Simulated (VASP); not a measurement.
Computed with PBE GGA, VASP's PBE PAW potentials (set 64) (plane waves; VASP 6.6.1).

VASP input:

INCAR:
```
! general
SYSTEM  = V
PREC    = Accurate
ENCUT   = 480
LREAL   = .FALSE.
LASPH   = .TRUE.   ! aspherical one-centre terms

! electronic loop
EDIFF   = 1E-7
NELM    = 100   ! most electronic steps
ALGO    = Normal   ! blocked Davidson
LMAXMIX = 4   ! l cut-off of mixed one-centre charges

! smearing
ISMEAR  = 1   ! Methfessel-Paxton
SIGMA   = 0.1   ! width (eV)

! functional
GGA     = PE

! ions
ISIF    = 2

! output
LWAVE   = .FALSE.
LCHARG  = .FALSE.
```

### POSCAR
```
V
1
   -1.4939674686     1.4640881192     1.4939674686
    1.4939674686    -1.4640881192     1.4939674686
    1.4939674686     1.4640881192    -1.4939674686
V
1
Direct
  0.0000000000   0.0000000000   0.0000000000
```

**KPOINTS**
```
Automatic mesh
0
Gamma
16 16 16
0 0 0
```

POTCAR, in this order: V_sv (PBE.64 set). Program: vasp_std.

Output of the run:

File OUTCAR:
```
 ion  position               nearest neighbor table
   1  0.000  0.000  0.000-
  LATTYP: Found a body centered tetragonal cell.
 ALAT       =     2.9879349372
 C/A-ratio  =     0.9800000000
 Subroutine PRICEL returns:
 Original cell was already a primitive cell.
 Subroutine GETGRP returns: Found 16 space group operations
The static configuration has the point symmetry D_4h.
The dynamic configuration has the point symmetry D_4h.
 Subroutine INISYM returns: Found 16 space group operations
 Subroutine IBZKPT returns following result:
 Found    349 irreducible k-points:

 Following reciprocal coordinates:
            Coordinates               Weight
  0.000000  0.000000  0.000000      1.000000
  0.062500  0.000000  0.000000      8.000000
  0.125000  0.000000  0.000000      8.000000
  0.187500 -0.000000  0.000000      8.000000
  0.250000  0.000000  0.000000      8.000000
  0.312500 -0.000000  0.000000      8.000000
  0.375000 -0.000000  0.000000      8.000000
  0.437500 -0.000000  0.000000      8.000000
  0.500000  0.000000  0.000000      4.000000
...
```

File OSZICAR:
```
       N       E                     dE             d eps       ncg     rms          rms(c)
DAV:   1     0.809816478859E+02    0.80982E+02   -0.70156E+03  6980   0.135E+03
DAV:   2    -0.891898711668E+01   -0.89901E+02   -0.88187E+02  7196   0.356E+02
DAV:   3    -0.103098712010E+02   -0.13909E+01   -0.13682E+01  7312   0.521E+01
DAV:   4    -0.103203404210E+02   -0.10469E-01   -0.10459E-01  7080   0.428E+00
DAV:   5    -0.103204379750E+02   -0.97554E-04   -0.97554E-04  7266   0.449E-01    0.191E+01
DAV:   6    -0.900683010761E+01    0.13136E+01   -0.51859E+00  7010   0.345E+01    0.207E+00
DAV:   7    -0.898744950607E+01    0.19381E-01   -0.21965E-02  7054   0.201E+00    0.104E+00
DAV:   8    -0.897951053389E+01    0.79390E-02   -0.65160E-03  7006   0.142E+00    0.696E-02
DAV:   9    -0.897954054357E+01   -0.30010E-04   -0.94415E-05  7068   0.162E-01    0.311E-02
DAV:  10    -0.897954455234E+01   -0.40088E-05   -0.74467E-06  7024   0.336E-02    0.133E-03
DAV:  11    -0.897954513349E+01   -0.58115E-06   -0.80509E-08  3852   0.448E-03    0.714E-04
DAV:  12    -0.897954535332E+01   -0.21984E-06   -0.17310E-08  3510   0.238E-03    0.232E-04
DAV:  13    -0.897954542227E+01   -0.68948E-07   -0.36091E-09  3520   0.945E-04
   1 F= -.89795454E+01 E0= -.89794360E+01  d E =-.328346E-03
```

**OUTCAR**
```
------------------------ aborting loop because EDIFF is reached ----------------------------------------
  FORCE on cell =-STRESS in cart. coord.  units (eV):
  Direction    XX          YY          ZZ          XY          YZ          ZX
  --------------------------------------------------------------------------------------
  Total        0.3977904      0.5568920      0.3977904      0.0000000      0.0000000      0.0000000
  in kB       48.7590713     68.2609136     48.7590713      0.0000000      0.0000000      0.0000000
  external PRESSURE =      55.2596854 kB  Pullay stress =       0.0000000 kB
  volume of cell :       13.07
      direct lattice vectors                 reciprocal lattice vectors
    -1.493967469  1.464088119  1.493967469     0.000000000  0.341509499  0.334679309
     1.493967469 -1.464088119  1.493967469     0.334679309  0.000000000  0.334679309
     1.493967469  1.464088119 -1.493967469     0.334679309  0.341509499  0.000000000
 POSITION                                       TOTAL-FORCE (eV/Angst)
 -----------------------------------------------------------------------------------
      0.00000      0.00000      0.00000         0.000000      0.000000     -0.000000
 -----------------------------------------------------------------------------------
    total drift:                                0.000000      0.000000      0.000000
  FREE ENERGIE OF THE ION-ELECTRON SYSTEM (eV)
  ---------------------------------------------------
  free  energy   TOTEN  =        -8.9795454223 eV

  energy  without entropy=       -8.9792170763  energy(sigma->0) =       -8.97943597
```
(Selected blocks of OUTCAR.)

The compound is V in the bcc structure. This cell was strained or had an atom moved on purpose. The run is not spin-polarised, so no magnetic state was tried.
